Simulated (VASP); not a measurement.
# LiNbO3: what each functional gives, and what it costs, part 2 of 6

Wanted: bands and gap of LiNbO3 from one functional after another. The start is a cell from a database of measured crystal structures.

VASP 6.6.1, plane waves and PAW; the level of theory is named at each step.

Still holding for the runs below: Spin-orbit coupling is off here; it would split degenerate levels.

So far, least gap on mesh and path (eV): step 2 (bands, level LDA, k 3×3×3) 3.51.

**3. Bands with PBE, k 3×3×3**

This step: PBE; plane waves and PAW (Li_sv, Nb_sv, O) (VASP 6.6.1).

PBE, the usual starting point, adds the gradient of the density.

INCAR reads:

```
SYSTEM = LiNbO3
PREC = Accurate
ENCUT = 650
EDIFF = 1E-06
NELM = 100
ISMEAR = 0
SIGMA = 0.02
LREAL = .FALSE.
ALGO = Normal
GGA = PE
NBANDS = 58
LASPH = .TRUE.
LORBIT = 11
LWAVE = .FALSE.
LCHARG = .FALSE.
KPAR = 2
NCORE = 4
```

POSCAR reads:

```
LiNbO3
1.0
    2.5758000000      1.4871388234      4.6230000000
   -2.5758000000      1.4871388234      4.6230000000
    0.0000000000     -2.9742776468      4.6230000000
Li Nb O
2 2 6
Direct
    0.2815000000      0.2815000000      0.2815000000
    0.7815000000      0.7815000000      0.7815000000
    0.0000550000      0.0000550000      0.0000550000
    0.5000550000      0.5000550000      0.5000550000
    0.1123100000      0.3583600000      0.7195900000
    0.7195900000      0.1123100000      0.3583600000
    0.3583600000      0.7195900000      0.1123100000
    0.2195900000      0.8583600000      0.6123100000
    0.8583600000      0.6123100000      0.2195900000
    0.6123100000      0.2195900000      0.8583600000
```

KPOINTS reads:

```
Automatic mesh
0
Gamma
3 3 3
0 0 0
```

KPOINTS_OPT reads:

```
Line mode
12
Line-mode
Reciprocal
  0.00000000   0.00000000   0.00000000 GAMMA
  0.50000000   0.00000000   0.00000000 L

  0.50000000   0.00000000   0.00000000 L
  0.50000000   0.23565315  -0.23565315 B1

  0.76434685   0.50000000   0.23565315 B
  0.50000000   0.50000000   0.50000000 Z

  0.50000000   0.50000000   0.50000000 Z
  0.00000000   0.00000000   0.00000000 GAMMA

  0.00000000   0.00000000   0.00000000 GAMMA
  0.36782657   0.00000000  -0.36782657 X

  0.63217343   0.36782657   0.00000000 Q
  0.50000000   0.50000000   0.00000000 F

  0.50000000   0.50000000   0.00000000 F
  0.63217343   0.63217343   0.23565315 P1

  0.63217343   0.63217343   0.23565315 P1
  0.50000000   0.50000000   0.50000000 Z

  0.50000000   0.00000000   0.00000000 L
  0.76434685   0.36782657   0.36782657 P
```

The projector-augmented-wave data sets are Li_sv, Nb_sv and O (PBE family, release 64).

On the command line:

```
$ mpirun -np 8 vasp_std
```

The program printed:

```text
[banner, memory and clock lines left out]
running    8 mpi-ranks, on    1 nodes
 distrk:  each k-point on    4 cores,    2 groups
 distr:  one band on    4 cores,    1 groups

 POSCAR found type information on POSCAR LiNbO
 POSCAR found :  3 types and      10 ions
 LDA part: xc-table for (Slater+PW92), standard interpolation
 POSCAR, INCAR and KPOINTS ok, starting setup
 FFT: planning ... GRIDC
 FFT: planning ... GRID_SOFT
 FFT: planning ... GRID
 WAVECAR not read
 entering main loop
       N       E                     dE             d eps       ncg     rms          rms(c)
DAV:   1     0.770103822584E+03    0.77010E+03   -0.39626E+04   696   0.146E+03
DAV:   2    -0.240173924457E+02   -0.79412E+03   -0.74346E+03   730   0.447E+02
DAV:   3    -0.917116321520E+02   -0.67694E+02   -0.66157E+02   992   0.128E+02
DAV:   4    -0.977105463294E+02   -0.59989E+01   -0.59253E+01  1224   0.338E+01
DAV:   5    -0.979743468315E+02   -0.26380E+00   -0.26358E+00   960   0.530E+00    0.274E+01
DAV:   6    -0.802709513355E+02    0.17703E+02   -0.40956E+01   976   0.418E+01    0.932E+00
DAV:   7    -0.800252041634E+02    0.24575E+00   -0.49600E+00  1064   0.120E+01    0.564E+00
DAV:   8    -0.800426851644E+02   -0.17481E-01   -0.61622E-01  1104   0.535E+00    0.151E+00
DAV:   9    -0.800233523502E+02    0.19333E-01   -0.83591E-02  1008   0.230E+00    0.100E+00
DAV:  10    -0.800297847203E+02   -0.64324E-02   -0.25975E-02   808   0.894E-01    0.203E-01
DAV:  11    -0.800295360838E+02    0.24864E-03   -0.24944E-03  1120   0.254E-01    0.486E-02
DAV:  12    -0.800296709040E+02   -0.13482E-03   -0.18798E-04   872   0.849E-02    0.166E-02
DAV:  13    -0.800296784138E+02   -0.75098E-05   -0.18211E-05  1040   0.208E-02    0.608E-03
DAV:  14    -0.800296795160E+02   -0.11022E-05   -0.27975E-06   728   0.911E-03    0.134E-03
DAV:  15    -0.800296795843E+02   -0.68285E-07   -0.23214E-07   664   0.316E-03
   1 F= -.80029680E+02 E0= -.80029680E+02  d E =-.231766E-24
 Start KPOINTS_OPT (optional k-point list driver)
k-point batch [1-6\108]
       N       E                     dE             ncg
DAV:   1     0.469505180686E+03   -0.12470E+04      696
DAV:   2    -0.420077983811E+04   -0.46703E+04      696
DAV:   3    -0.460047940668E+04   -0.39970E+03     1016
DAV:   4    -0.463939923232E+04   -0.38920E+02     1200
DAV:   5    -0.464097596259E+04   -0.15767E+01      952
DAV:   6    -0.464101115307E+04   -0.35190E-01     1144
DAV:   7    -0.464101274559E+04   -0.15925E-02      968
DAV:   8    -0.464101279852E+04   -0.52922E-04     1096
DAV:   9    -0.464101280218E+04   -0.36655E-05      768
DAV:  10    -0.464101280224E+04   -0.64369E-07      664
[...]
k-point batch [103-108\108]
       N       E                     dE             ncg
DAV:   1     0.435506648199E+03   -0.11598E+05      696
DAV:   2    -0.422574073646E+04   -0.46612E+04      696
DAV:   3    -0.461496706814E+04   -0.38923E+03     1008
DAV:   4    -0.465465055859E+04   -0.39683E+02     1184
DAV:   5    -0.465608744012E+04   -0.14369E+01      976
DAV:   6    -0.465610882048E+04   -0.21380E-01     1048
DAV:   7    -0.465610954555E+04   -0.72507E-03      944
DAV:   8    -0.465610956260E+04   -0.17048E-04     1056
DAV:   9    -0.465610956327E+04   -0.67024E-06      728
```

Wall time 40 s (8 MPI ranks of Intel Xeon 6975P-C (Granite Rapids), shared host); peak memory 1.7 GiB.

Parts of OUTCAR (step 3):

```text
 Found      6 irreducible k-points:

   NELECT =      68.0000    total number of electrons

 E-fermi :   3.6912

 k-point     1 :       0.0000    0.0000    0.0000
  band No.  band energies     occupation
    ...
     30       2.8617      2.00000
     31       2.8617      2.00000
     32       3.0754      2.00000
     33       3.5503      2.00000
     34       3.5503      2.00000
     35       7.1585      0.00000
     36       7.1585      0.00000
     37       7.6270      0.00000
     38       8.7407      0.00000
     39       8.7407      0.00000
    ...

 k-point     2 :       0.3333    0.0000    0.0000
  band No.  band energies     occupation
    ...
     30       3.0457      2.00000
     31       3.0768      2.00000
     32       3.2171      2.00000
     33       3.3341      2.00000
     34       3.4710      2.00000
     35       7.2388      0.00000
     36       7.4678      0.00000
     37       7.9638      0.00000
     38       8.2795      0.00000
     39       8.7852      0.00000
    ...

  Total        2.6491567      2.6491567      2.5417856      0.0000000      0.0000000      0.0000000
  in kB       39.9465651     39.9465651     38.3275189      0.0000000      0.0000000      0.0000000
  external PRESSURE =      39.4068830 kB  Pullay stress =       0.0000000 kB

 POSITION                                       TOTAL-FORCE (eV/Angst)
 -----------------------------------------------------------------------------------
      0.00000      0.00000      3.90412         0.000000     -0.000000      0.006246
      0.00000      0.00000     10.83862         0.000000     -0.000000      0.006246
      0.00000      0.00000      0.00076         0.000000     -0.000000     -0.098762
      0.00000      0.00000      6.93526         0.000000     -0.000000     -0.098762
     -0.63378     -1.44031      5.50257        -0.177785      0.069929      0.030839
      1.56423      0.17129      5.50257         0.028333     -0.188931      0.030839
     -0.93046      1.26902      5.50257         0.149452      0.119002      0.030839
     -1.64534     -0.21812      7.81407        -0.149452      0.119002      0.030839
      0.63378      1.53397      7.81407         0.177785      0.069929      0.030839
      1.01157     -1.31585      7.81407        -0.028333     -0.188931      0.030839
 -----------------------------------------------------------------------------------
    total drift:                               -0.000000     -0.000000      0.000452

  FREE ENERGIE OF THE ION-ELECTRON SYSTEM (eV)
  ---------------------------------------------------
  free  energy   TOTEN  =       -80.0296795843 eV

  energy  without entropy=      -80.0296795843  energy(sigma->0) =      -80.02967958

 total charge
# of ion       s       p       d       tot
------------------------------------------
    1        2.014   0.046   0.000   2.060
    2        2.014   0.046   0.000   2.060
    3        2.218   6.143   2.103  10.464
    4        2.218   6.143   2.103  10.464
    5        1.567   3.511   0.000   5.078
    6        1.567   3.511   0.000   5.078
    7        1.567   3.511   0.000   5.078
    8        1.567   3.511   0.000   5.078
    9        1.567   3.511   0.000   5.078
   10        1.567   3.511   0.000   5.078
--------------------------------------------------
tot         17.864  33.447   4.206  55.517

[... 9 parts as in an earlier step ...]

[... 5 further parts left out ...]
```

At this level the cell is under a pressure of 3.9 GPa, so at these settings it is away from equilibrium.

This step gave:

```yaml
scf_cycles: 15
free_energy_toten: -80.0297 eV
fermi_energy: 3.691 eV
pressure: 3.941 GPa
least_gap_on_mesh_and_path: 3.570 eV
least_direct_gap_on_mesh_and_path: 3.608 eV
```

Electronic bands along the path, in eV, zero at the valence-band top; v1 is the highest filled band, c1 the lowest empty one:

| point | v4 | v3 | v2 | v1 | c1 | c2 | c3 | c4 |
| --- | --- | --- | --- | --- | --- | --- | --- | --- |
| Γ | -0.70 | -0.48 | -0.01 | -0.01 | 3.60 | 3.60 | 4.07 | 5.18 |
| 0.45 of the way | -0.48 | -0.43 | -0.20 | -0.09 | 3.64 | 3.73 | 4.16 | 4.96 |
| L | -0.30 | -0.30 | -0.22 | -0.22 | 3.90 | 3.90 | 4.73 | 4.73 |
| 0.55 of the way | -0.49 | -0.49 | -0.19 | -0.19 | 3.80 | 3.80 | 4.77 | 4.77 |
| B1 | -0.58 | -0.58 | -0.26 | -0.26 | 3.92 | 3.92 | 4.76 | 4.76 |
| jump to B | -0.58 | -0.58 | -0.26 | -0.26 | 3.92 | 3.92 | 4.76 | 4.76 |
| 0.55 of the way | -0.55 | -0.55 | -0.26 | -0.26 | 4.35 | 4.35 | 4.81 | 4.81 |
| Z | -0.32 | -0.32 | -0.32 | -0.32 | 4.65 | 4.65 | 4.85 | 4.85 |
| 0.45 of the way | -0.61 | -0.42 | -0.05 | -0.05 | 4.09 | 4.09 | 4.26 | 5.09 |
| Γ | -0.70 | -0.48 | -0.01 | -0.01 | 3.60 | 3.60 | 4.07 | 5.18 |
| 0.45 of the way | -0.52 | -0.34 | -0.29 | -0.06 | 3.66 | 3.92 | 4.15 | 4.78 |
| X | -0.71 | -0.50 | -0.40 | -0.11 | 3.58 | 4.10 | 4.69 | 4.77 |
| jump to Q | -0.71 | -0.50 | -0.40 | -0.11 | 3.58 | 4.10 | 4.69 | 4.77 |
| 0.45 of the way | -0.72 | -0.59 | -0.43 | -0.14 | 3.60 | 4.15 | 4.63 | 4.76 |
| F | -0.71 | -0.65 | -0.48 | -0.19 | 3.69 | 4.17 | 4.62 | 4.67 |
| 0.55 of the way | -0.79 | -0.61 | -0.53 | -0.15 | 3.78 | 4.14 | 4.61 | 4.77 |
| P1 | -0.77 | -0.61 | -0.50 | -0.11 | 3.95 | 4.12 | 4.60 | 4.89 |
| 0.45 of the way | -0.55 | -0.47 | -0.43 | -0.17 | 4.27 | 4.44 | 4.67 | 4.93 |
| Z | -0.32 | -0.32 | -0.32 | -0.32 | 4.65 | 4.65 | 4.85 | 4.85 |
| jump to L | -0.30 | -0.30 | -0.22 | -0.22 | 3.90 | 3.90 | 4.73 | 4.73 |
| 0.45 of the way | -0.48 | -0.45 | -0.29 | -0.14 | 3.85 | 4.04 | 4.59 | 4.88 |
| P | -0.77 | -0.61 | -0.50 | -0.11 | 3.95 | 4.12 | 4.60 | 4.89 |

Of the projections kept (Li, Nb, O), the largest for each band there; the rest of the weight can lie on other orbitals:

| point | v4 | v3 | v2 | v1 | c1 | c2 | c3 | c4 |
| --- | --- | --- | --- | --- | --- | --- | --- | --- |
| Γ | O 0.87 | O 0.93 | O 0.99 | O 0.99 | Nb 0.86 | Nb 0.86 | Nb 0.79 | Nb 0.78 |
| L | O 0.97 | O 0.97 | O 0.97 | O 0.97 | Nb 0.85 | Nb 0.85 | Nb 0.75 | Nb 0.75 |
| B1 | O 0.92 | O 0.92 | O 0.95 | O 0.95 | Nb 0.81 | Nb 0.81 | Nb 0.75 | Nb 0.75 |
| B | O 0.92 | O 0.92 | O 0.95 | O 0.95 | Nb 0.81 | Nb 0.81 | Nb 0.75 | Nb 0.75 |
| Z | O 0.96 | O 0.96 | O 0.96 | O 0.96 | Nb 0.81 | Nb 0.81 | Nb 0.77 | Nb 0.77 |
| Γ | O 0.87 | O 0.93 | O 0.99 | O 0.99 | Nb 0.86 | Nb 0.86 | Nb 0.79 | Nb 0.79 |

Force by atom:

| atom | x (eV/Å) | y (eV/Å) | z (eV/Å) | size |
| --- | --- | --- | --- | --- |
| Li1 | 0.000 | 0.000 | 0.006 | 0.006 |
| Li2 | 0.000 | 0.000 | 0.006 | 0.006 |
| Nb3 | 0.000 | 0.000 | -0.099 | 0.099 |
| Nb4 | 0.000 | 0.000 | -0.099 | 0.099 |
| O5 | -0.178 | 0.070 | 0.031 | 0.194 |
| O6 | 0.028 | -0.189 | 0.031 | 0.194 |
| O7 | 0.149 | 0.119 | 0.031 | 0.194 |
| O8 | -0.149 | 0.119 | 0.031 | 0.194 |
| O9 | 0.178 | 0.070 | 0.031 | 0.194 |
| O10 | -0.028 | -0.189 | 0.031 | 0.194 |

The gap is 3.57 eV, indirect. Against LDA that is +0.06 eV; the cost is about the same.

**4. Bands with r2SCAN, k 3×3×3**

This step: r2SCAN; plane waves and PAW (Li_sv, Nb_sv, O) (VASP 6.6.1).

r2SCAN adds the kinetic-energy density, costs more than a GGA and is run with LASPH.

INCAR: that of step 3 with these lines changed.

```diff
@@ -9,5 +9,5 @@
 ALGO = Normal
-GGA = PE
+METAGGA = R2SCAN
+LASPH = .TRUE.
 NBANDS = 58
-LASPH = .TRUE.
 LORBIT = 11
```

POSCAR is that of step 3.

KPOINTS is that of step 3.

KPOINTS_OPT is that of step 3.

On the command line:

```
$ mpirun -np 8 vasp_std
```

The program printed:

```text
[banner, memory and clock lines left out]
running    8 mpi-ranks, on    1 nodes
[...]
[... a notice as in an earlier step ...]

 LDA part: xc-table for (None), standard interpolation
 POSCAR, INCAR and KPOINTS ok, starting setup
[...]
entering main loop
       N       E                     dE             d eps       ncg     rms          rms(c)
DAV:   1     0.729440210436E+03    0.72944E+03   -0.40432E+04   696   0.149E+03
DAV:   2    -0.831568084522E+02   -0.81260E+03   -0.75957E+03   730   0.460E+02
DAV:   3    -0.153807806041E+03   -0.70651E+02   -0.68984E+02   992   0.132E+02
DAV:   4    -0.160984465384E+03   -0.71767E+01   -0.70714E+01  1224   0.359E+01
[...]
DAV:  15    -0.118669215438E+03   -0.35545E-05   -0.10346E-06   600   0.709E-03    0.302E-03
DAV:  16    -0.118669216508E+03   -0.10700E-05   -0.45849E-07   508   0.638E-03    0.150E-03
DAV:  17    -0.118669216840E+03   -0.33212E-06   -0.15916E-07   504   0.344E-03
   1 F= -.11866922E+03 E0= -.11866922E+03  d E =-.246425E-23
 Start KPOINTS_OPT (optional k-point list driver)
k-point batch [1-6\108]
       N       E                     dE             ncg
DAV:   1     0.309077600044E+03   -0.14074E+04      696
DAV:   2    -0.456481124203E+04   -0.48739E+04      696
DAV:   3    -0.497559019522E+04   -0.41078E+03     1008
DAV:   4    -0.501475689752E+04   -0.39167E+02     1208
[...]
DAV:   8    -0.501640788775E+04   -0.54880E-04     1072
DAV:   9    -0.501640789101E+04   -0.32630E-05      752
DAV:  10    -0.501640789105E+04   -0.39463E-07      640
[...]
k-point batch [103-108\108]
       N       E                     dE             ncg
DAV:   1     0.271122844336E+03   -0.11763E+05      696
DAV:   2    -0.458985781734E+04   -0.48610E+04      696
DAV:   3    -0.499006422567E+04   -0.40021E+03     1000
DAV:   4    -0.502976107651E+04   -0.39697E+02     1184
[...]
DAV:   8    -0.503125235864E+04   -0.19579E-04     1000
DAV:   9    -0.503125235969E+04   -0.10516E-05      808
DAV:  10    -0.503125235974E+04   -0.50311E-07      608
```

It took 2 min on 8 MPI ranks; peak memory 1.8 GiB; 16 min of CPU time.

From OUTCAR (step 4):

```text
  Total       -0.0191550     -0.0191550     -0.0045882      0.0000000     -0.0000000      0.0000000
  in kB       -0.2888376     -0.2888376     -0.0691861      0.0000000     -0.0000000      0.0000000
  external PRESSURE =      -0.2156204 kB  Pullay stress =       0.0000000 kB

 POSITION                                       TOTAL-FORCE (eV/Angst)
 -----------------------------------------------------------------------------------
      0.00000      0.00000      3.90412        -0.000000      0.000000     -0.000630
      0.00000      0.00000     10.83862        -0.000000      0.000000     -0.000630
      0.00000      0.00000      0.00076        -0.000000      0.000000     -0.019274
      0.00000      0.00000      6.93526        -0.000000      0.000000     -0.019274
     -0.63378     -1.44031      5.50257        -0.114846      0.010253      0.006634
      1.56423      0.17129      5.50257         0.048544     -0.104586      0.006634
     -0.93046      1.26902      5.50257         0.066302      0.094333      0.006634
     -1.64534     -0.21812      7.81407        -0.066302      0.094333      0.006634
      0.63378      1.53397      7.81407         0.114846      0.010253      0.006634
      1.01157     -1.31585      7.81407        -0.048544     -0.104586      0.006634
 -----------------------------------------------------------------------------------
    total drift:                                0.000000     -0.000000     -0.071326

  FREE ENERGIE OF THE ION-ELECTRON SYSTEM (eV)
  ---------------------------------------------------
  free  energy   TOTEN  =      -118.6692168404 eV

  energy  without entropy=     -118.6692168404  energy(sigma->0) =     -118.66921684

[... 2 parts as in an earlier step ...]

[... 1 further part left out ...]
[key lines of the parts left out:]
E-fermi :   3.3034
```

The PAW data sets were made with PBE, which is usual practice but a small mismatch for other functionals.

The electronic bands at the labelled points (eV, zero at the valence-band top; v1 is the highest filled band, c1 the lowest empty one):

| point | v4 | v3 | v2 | v1 | c1 | c2 | c3 | c4 |
| --- | --- | --- | --- | --- | --- | --- | --- | --- |
| Γ | -0.70 | -0.48 | -0.01 | -0.01 | 4.02 | 4.02 | 4.49 | 5.61 |
| 0.45 of the way | -0.49 | -0.43 | -0.19 | -0.08 | 4.06 | 4.15 | 4.58 | 5.40 |
| L | -0.30 | -0.30 | -0.22 | -0.22 | 4.32 | 4.32 | 5.16 | 5.16 |
| 0.55 of the way | -0.50 | -0.50 | -0.19 | -0.19 | 4.22 | 4.22 | 5.21 | 5.21 |
| B1 | -0.59 | -0.59 | -0.26 | -0.26 | 4.34 | 4.34 | 5.20 | 5.20 |
| jump to B | -0.59 | -0.59 | -0.26 | -0.26 | 4.34 | 4.34 | 5.20 | 5.20 |
| 0.55 of the way | -0.55 | -0.55 | -0.26 | -0.26 | 4.77 | 4.77 | 5.24 | 5.24 |
| Z | -0.33 | -0.33 | -0.33 | -0.33 | 5.09 | 5.09 | 5.28 | 5.28 |
| 0.45 of the way | -0.62 | -0.42 | -0.05 | -0.05 | 4.51 | 4.51 | 4.69 | 5.53 |
| Γ | -0.70 | -0.48 | -0.01 | -0.01 | 4.02 | 4.02 | 4.49 | 5.61 |
| 0.45 of the way | -0.53 | -0.34 | -0.28 | -0.06 | 4.07 | 4.34 | 4.58 | 5.21 |
| X | -0.72 | -0.50 | -0.40 | -0.11 | 3.99 | 4.52 | 5.12 | 5.21 |
| jump to Q | -0.72 | -0.50 | -0.40 | -0.11 | 3.99 | 4.52 | 5.12 | 5.21 |
| 0.45 of the way | -0.73 | -0.60 | -0.43 | -0.14 | 4.02 | 4.58 | 5.05 | 5.19 |
| F | -0.72 | -0.66 | -0.49 | -0.19 | 4.11 | 4.60 | 5.05 | 5.10 |
| 0.55 of the way | -0.80 | -0.62 | -0.54 | -0.14 | 4.20 | 4.57 | 5.04 | 5.20 |
| P1 | -0.76 | -0.62 | -0.51 | -0.11 | 4.37 | 4.54 | 5.02 | 5.33 |
| 0.45 of the way | -0.56 | -0.47 | -0.42 | -0.17 | 4.69 | 4.87 | 5.09 | 5.36 |
| Z | -0.33 | -0.33 | -0.33 | -0.33 | 5.09 | 5.09 | 5.28 | 5.28 |
| jump to L | -0.30 | -0.30 | -0.22 | -0.22 | 4.32 | 4.32 | 5.16 | 5.16 |
| 0.45 of the way | -0.49 | -0.45 | -0.29 | -0.14 | 4.27 | 4.46 | 5.02 | 5.32 |
| P | -0.76 | -0.62 | -0.51 | -0.11 | 4.37 | 4.54 | 5.02 | 5.33 |

Of the projections kept (Li, Nb, O), the largest for each band there; the rest of the weight can lie on other orbitals:

| point | v4 | v3 | v2 | v1 | c1 | c2 | c3 | c4 |
| --- | --- | --- | --- | --- | --- | --- | --- | --- |
| Γ | O 0.86 | O 0.94 | O 0.99 | O 0.99 | Nb 0.88 | Nb 0.88 | Nb 0.80 | Nb 0.80 |
| L | O 0.97 | O 0.97 | O 0.97 | O 0.97 | Nb 0.86 | Nb 0.86 | Nb 0.77 | Nb 0.77 |
| B1 | O 0.92 | O 0.92 | O 0.95 | O 0.95 | Nb 0.83 | Nb 0.83 | Nb 0.77 | Nb 0.77 |
| B | O 0.92 | O 0.92 | O 0.95 | O 0.95 | Nb 0.83 | Nb 0.83 | Nb 0.77 | Nb 0.77 |
| Z | O 0.97 | O 0.97 | O 0.97 | O 0.97 | Nb 0.82 | Nb 0.82 | Nb 0.78 | Nb 0.78 |
| Γ | O 0.86 | O 0.94 | O 0.99 | O 0.99 | Nb 0.88 | Nb 0.88 | Nb 0.80 | Nb 0.80 |

The gap is 3.99 eV, indirect. Against LDA that is +0.48 eV; this run took 3.0 times the core time.

[end of part 2 of 6]

[Lines on the potential files, build, host, timing and source positions are cut from VASP's logs without a mark.]

[Logs are printed without paths, hosts, clocks, repeated set-up lines and the standing remarks that a program may print on its own settings, such as how far it seeks lower states.]

[Hosts, paths, dates, database ids (printed as entryN), source tags and the programs' standing remarks are cut or masked in the printed files.]

[A measured line is paired with the nearest computed mode of its activity, which favours agreement.]

[In band tables of VASP the shares of atoms and orbitals are scaled to a sum of 1 inside the atoms' spheres.]
